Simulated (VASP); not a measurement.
All values below come from PBE GGA, VASP's PBE PAW potentials (set 64) (plane waves; VASP 6.6.1).

VASP ran on this input.

**KPOINTS**
```
Automatic mesh
0
Gamma
6 6 6
0 0 0
```

**INCAR**
```
! general
SYSTEM =TlBr
PREC   =Accurate
ENCUT  =480
LREAL  =F
LASPH  =T

! electronic loop
EDIFF  =1E-7
NELM   =100
ALGO   =Normal
LMAXMIX=4

! smearing
ISMEAR =0
SIGMA  =0.05

! functional
GGA    =PE

! ions
ISIF   =2

! output
LWAVE  =F
LCHARG =F
```

File POSCAR:
```
TlBr
1.0
  4.0457278653   0.0000000000   0.0000000000
  0.0000000000   4.0457278653   0.0000000000
  0.0000000000   0.0000000000   4.0457278653
Tl Br
1 1
Cartesian
  0.0000000000   0.0000000000   0.0000000000
  2.2228639326   2.0228639326   2.0228639326
```

POTCAR, in this order: Tl_d Br (PBE.64 set). Program: vasp_std.

What VASP printed:

OUTCAR:
```
 ion  position               nearest neighbor table
   1  0.000  0.000  0.000-   2 3.39   2 3.39   2 3.39   2 3.39
   2  0.549  0.500  0.500-   1 3.39   1 3.39   1 3.39   1 3.39
  LATTYP: Found a simple cubic cell.
 ALAT       =     4.0457278653
 Subroutine PRICEL returns:
 Original cell was already a primitive cell.
 Subroutine GETGRP returns: Found  8 space group operations
The static configuration has the point symmetry C_4v.
The dynamic configuration has the point symmetry C_4v.
 Subroutine INISYM returns: Found  8 space group operations
 Subroutine IBZKPT returns following result:
 Found     40 irreducible k-points:

 Following reciprocal coordinates:
            Coordinates               Weight
  0.000000  0.000000  0.000000      1.000000
  0.166667  0.000000  0.000000      2.000000
  0.000000  0.166667  0.000000      4.000000
  0.333333  0.000000  0.000000      2.000000
  0.000000  0.333333  0.000000      4.000000
  0.500000  0.000000  0.000000      1.000000
  0.000000  0.500000  0.000000      2.000000
  0.166667  0.166667  0.000000      8.000000
  0.000000  0.166667  0.166667      4.000000
  0.333333  0.166667  0.000000      8.000000
  0.000000  0.333333  0.166667      8.000000
  0.166667  0.000000  0.333333      8.000000
  0.500000  0.166667  0.000000      4.000000
  0.000000  0.500000  0.166667      4.000000
  0.166667  0.000000  0.500000      4.000000
  0.333333  0.333333  0.000000      8.000000
  0.000000  0.333333  0.333333      4.000000
  0.500000  0.333333  0.000000      4.000000
  0.000000  0.500000  0.333333      4.000000
  0.333333  0.000000  0.500000      4.000000
  0.500000  0.500000  0.000000      2.000000
  0.000000  0.500000  0.500000      1.000000
  0.166667  0.166667  0.166667      8.000000
  0.333333  0.166667  0.166667      8.000000
...
```

File OSZICAR:
```
       N       E                     dE             d eps       ncg     rms          rms(c)
DAV:   1     0.937586719577E+02    0.93759E+02   -0.94123E+03  1160   0.115E+03
DAV:   2    -0.197134286971E+01   -0.95730E+02   -0.92996E+02  1414   0.240E+02
DAV:   3    -0.581542452343E+01   -0.38441E+01   -0.38362E+01  1246   0.426E+01
DAV:   4    -0.583537670772E+01   -0.19952E-01   -0.19951E-01  1360   0.381E+00
DAV:   5    -0.583557393085E+01   -0.19722E-03   -0.19722E-03  1276   0.365E-01    0.264E+00
DAV:   6    -0.556982543930E+01    0.26575E+00   -0.46462E-01  1286   0.372E+00    0.154E+00
DAV:   7    -0.554204833770E+01    0.27777E-01   -0.15619E-01  1156   0.190E+00    0.843E-01
DAV:   8    -0.554301585716E+01   -0.96752E-03   -0.19472E-02  1222   0.101E+00    0.138E-01
DAV:   9    -0.554277884931E+01    0.23701E-03   -0.17547E-03  1324   0.243E-01    0.798E-02
DAV:  10    -0.554293949222E+01   -0.16064E-03   -0.41031E-04  1138   0.114E-01    0.233E-02
DAV:  11    -0.554293465430E+01    0.48379E-05   -0.53990E-05  1270   0.527E-02    0.601E-03
DAV:  12    -0.554293562374E+01   -0.96944E-06   -0.42358E-06  1198   0.137E-02    0.210E-03
DAV:  13    -0.554293569059E+01   -0.66855E-07   -0.20436E-07  1258   0.303E-03
   1 F= -.55429357E+01 E0= -.55429357E+01  d E =-.172882E-13
```

### OUTCAR
```
------------------------ aborting loop because EDIFF is reached ----------------------------------------
  FORCE on cell =-STRESS in cart. coord.  units (eV):
  Direction    XX          YY          ZZ          XY          YZ          ZX
  --------------------------------------------------------------------------------------
  Total        0.1304927      0.1006930      0.1006930     -0.0000000      0.0000000      0.0000000
  in kB        3.1572349      2.4362378      2.4362378     -0.0000000      0.0000000      0.0000000
  external PRESSURE =       2.6765702 kB  Pullay stress =       0.0000000 kB
  volume of cell :       66.22
      direct lattice vectors                 reciprocal lattice vectors
     4.045727865  0.000000000  0.000000000     0.247174312  0.000000000  0.000000000
     0.000000000  4.045727865  0.000000000     0.000000000  0.247174312  0.000000000
     0.000000000  0.000000000  4.045727865     0.000000000  0.000000000  0.247174312
 POSITION                                       TOTAL-FORCE (eV/Angst)
 -----------------------------------------------------------------------------------
      0.00000      0.00000      0.00000         0.028584     -0.000000      0.000000
      2.22286      2.02286      2.02286        -0.028584      0.000000     -0.000000
 -----------------------------------------------------------------------------------
    total drift:                               -0.000101     -0.000000     -0.000000
  FREE ENERGIE OF THE ION-ELECTRON SYSTEM (eV)
  ---------------------------------------------------
  free  energy   TOTEN  =        -5.5429356906 eV

  energy  without entropy=       -5.5429356906  energy(sigma->0) =       -5.54293569
```
(Selected blocks of OUTCAR.)

The compound is TlBr in the CsCl type structure. This cell was strained or had an atom moved on purpose.
